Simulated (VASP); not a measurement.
# CdCl2 in VASP 6.6.1, single-point calculation

INCAR

```
LMAXMIX = 4
NSW = 0
IBRION = -1
ISIF = 2
PREC = Accurate
LDAUL = 2 -1
NELM = 67
ENCUT = 520
LREAL = .FALSE.
LCHARG = .FALSE.
LDAUJ = 0 0
LASPH = .TRUE.
LWAVE = .FALSE.
ISMEAR = -1
GGA = AM
LDAU = .TRUE.
SIGMA = 0.02
LDAUTYPE = 2
LDAUU = 2.0 0
EDIFF = 1E-7
NBANDS = 20
```

KPOINTS

```
KPOINTS created by Atomic Simulation Environment
0
Gamma
8 8 8
0 0 0
```

POSCAR

```
Cd Cl
 1.0000000000000000
     0.0000000000000000    3.2615262899999999    3.2289110271000001
     3.2615262899999999    0.0000000000000000    3.2289110271000001
     3.2615262899999999    3.2615262899999999    0.0000000000000000
 Cd  Cl
   1   2
Cartesian
  0.0000000000000000  0.0000000000000000  0.0000000000000000
  1.6307631449999997  1.6307631449999997  1.6144555135500001
  4.8922894350000004  4.8922894350000004  4.8433665406499999
```

The recommended PBE PAW datasets give the neutral cell 26 valence electrons.

Command

```
mpirun -np 1 vasp_std
```

OSZICAR

```
N       E                     dE             d eps       ncg     rms          rms(c)
DAV:   1     0.186763441026E+03    0.18676E+03   -0.13154E+04  2392   0.119E+03
DAV:   2     0.448994671665E+01   -0.18227E+03   -0.17519E+03  2844   0.284E+02
DAV:   3    -0.734712026453E+01   -0.11837E+02   -0.11785E+02  2756   0.749E+01
DAV:   4    -0.747112243461E+01   -0.12400E+00   -0.12396E+00  2820   0.805E+00
DAV:   5    -0.747296834729E+01   -0.18459E-02   -0.18459E-02  2968   0.976E-01    0.726E+00
DAV:   6    -0.682510794997E+01    0.64786E+00   -0.10873E+00  2688   0.118E+01    0.571E+00
DAV:   7    -0.677717642403E+01    0.47932E-01   -0.29999E-01  2680   0.374E+00    0.306E+00
DAV:   8    -0.677694799042E+01    0.22843E-03   -0.49934E-02  2732   0.234E+00    0.494E-01
DAV:   9    -0.677609689883E+01    0.85109E-03   -0.83069E-03  2676   0.103E+00    0.169E-01
DAV:  10    -0.677615468107E+01   -0.57782E-04   -0.82236E-04  2672   0.277E-01    0.501E-02
DAV:  11    -0.677619292712E+01   -0.38246E-04   -0.11256E-04  2668   0.863E-02    0.327E-02
DAV:  12    -0.677619570357E+01   -0.27764E-05   -0.26531E-05  2612   0.336E-02    0.495E-03
DAV:  13    -0.677619643296E+01   -0.72939E-06   -0.13722E-06  2708   0.883E-03    0.249E-03
DAV:  14    -0.677619679396E+01   -0.36099E-06   -0.39845E-07  2532   0.415E-03    0.151E-03
DAV:  15    -0.677619674082E+01    0.53134E-07   -0.43373E-08  2248   0.140E-03
   1 F= -.67761967E+01 E0= -.67761967E+01  d E =-.248291E-10
```

Standard output (part)

```
POSCAR found type information on POSCAR CdCl
 POSCAR found :  2 types and       3 ions
 LDA part: xc-table for (Slater+PW92), standard interpolation
 POSCAR, INCAR and KPOINTS ok, starting setup
 WAVECAR not read
 entering main loop
```

From OUTCAR

```
k-points           NKPTS =     59   k-points in BZ     NKDIM =     59   number of bands    NBANDS=     20

   NELECT =      26.0000    total number of electrons

   dimension x,y,z NGX =    36 NGY =   36 NGZ =   36
   dimension x,y,z NGXF=    72 NGYF=   72 NGZF=   72

  energy-cutoff  :      520.00
  volume of cell :       68.70
      direct lattice vectors                 reciprocal lattice vectors
     0.000000000  3.261526290  3.228911027    -0.153302459  0.153302459  0.154850969
     3.261526290  0.000000000  3.228911027     0.153302459 -0.153302459  0.154850969
     3.261526290  3.261526290  0.000000000     0.153302459  0.153302459 -0.154850969

 k-points in reciprocal lattice and weights: KPOINTS created by Atomic Simulation Env
   0.00000000  0.00000000  0.00000000       0.002
   0.12500000  0.00000000  0.00000000       0.016
   0.25000000  0.00000000  0.00000000       0.016
   0.37500000  0.00000000  0.00000000       0.016
   0.50000000  0.00000000  0.00000000       0.008
   0.12500000  0.12500000  0.00000000       0.004
   0.25000000  0.12500000  0.00000000       0.016
   0.37500000  0.12500000  0.00000000       0.016
   ...

 E-fermi :   1.4847

 k-point     1 :       0.0000    0.0000    0.0000
  band No.  band energies     occupation
      1     -13.3798      2.00000
      2     -11.7232      2.00000
      3      -7.0087      2.00000
      4      -7.0087      2.00000
      5      -7.0079      2.00000
      6      -6.7025      2.00000
      7      -6.7024      2.00000
      8      -0.9401      2.00000
      9      -0.8841      2.00000
     10      -0.8841      2.00000
     11       0.1389      2.00000
     12       0.1389      2.00000
     13       0.2552      2.00000
     14       2.6109      0.00000
     15       6.9146      0.00000
     16       6.9153      0.00000
     17       6.9153      0.00000
     18      10.3870      0.00000
     19      10.4733      0.00000
     20      11.5483      0.00000

 k-point     2 :       0.1250    0.0000    0.0000
  band No.  band energies     occupation
      1     -13.3145      2.00000
      2     -11.8016      2.00000
      3      -6.9940      2.00000
      4      -6.9933      2.00000
      5      -6.9263      2.00000
      6      -6.7040      2.00000
      7      -6.7037      2.00000
      8      -1.1538      2.00000
      9      -0.9462      2.00000
     10      -0.9188      2.00000
     11      -0.1963      2.00000
     12       0.0631      2.00000
     13       0.1394      2.00000
     14       3.2036      0.00000
     15       7.0024      0.00000
     16       7.1549      0.00000
     17       7.1576      0.00000
     18      10.6172      0.00000
     19      10.7078      0.00000
     20      12.1666      0.00000

 k-point     3 :       0.2500    0.0000    0.0000
  band No.  band energies     occupation
      1     -13.1328      2.00000
      2     -12.0044      2.00000
      3      -6.9610      2.00000
      4      -6.9598      2.00000
      5      -6.7488      2.00000
      6      -6.7042      2.00000
      7      -6.7031      2.00000
      8      -1.7021      2.00000
      9      -1.0092      2.00000
     10      -0.9988      2.00000
     11      -0.6955      2.00000
     12      -0.1157      2.00000
     13      -0.0655      2.00000
     14       4.1643      0.00000
     15       7.4847      0.00000
     16       7.8175      0.00000
     17       7.8253      0.00000
     18      11.2394      0.00000
     19      11.3385      0.00000
     20      13.2501      0.00000

 ...

  Total       -0.2328946     -0.2328946      0.2034810      0.0000000      0.0000000     -0.0000000
  in kB       -5.4317794     -5.4317794      4.7457702      0.0000000      0.0000000     -0.0000000
  external PRESSURE =      -2.0392629 kB  Pullay stress =       0.0000000 kB

 POSITION                                       TOTAL-FORCE (eV/Angst)
 -----------------------------------------------------------------------------------
      0.00000      0.00000      0.00000        -0.000000     -0.000000     -0.000000
      1.63076      1.63076      1.61446        -0.000000      0.000000     -0.000000
      4.89229      4.89229      4.84337         0.000000      0.000000      0.000000
 -----------------------------------------------------------------------------------
    total drift:                                0.000000      0.000000      0.000000

  FREE ENERGIE OF THE ION-ELECTRON SYSTEM (eV)
  ---------------------------------------------------
  free  energy   TOTEN  =        -6.7761967408 eV

  energy  without entropy=       -6.7761967408  energy(sigma->0) =       -6.77619674
```

It converged. Results: gap between bands v and c on the k mesh 1.53 eV; least direct gap on the k mesh 2.36 eV; pressure -0.2 GPa. Band v is the last that the valence electrons fill when counted band by band, and c is the next.

On sound settings PBE gives a gap of 1.55 eV on its mesh and a pressure of 2.3 GPa for the intended cell.

The run took about 78 s on one core of a shared host (Intel Xeon Platinum 8488C) and held 0.23 GiB at most.
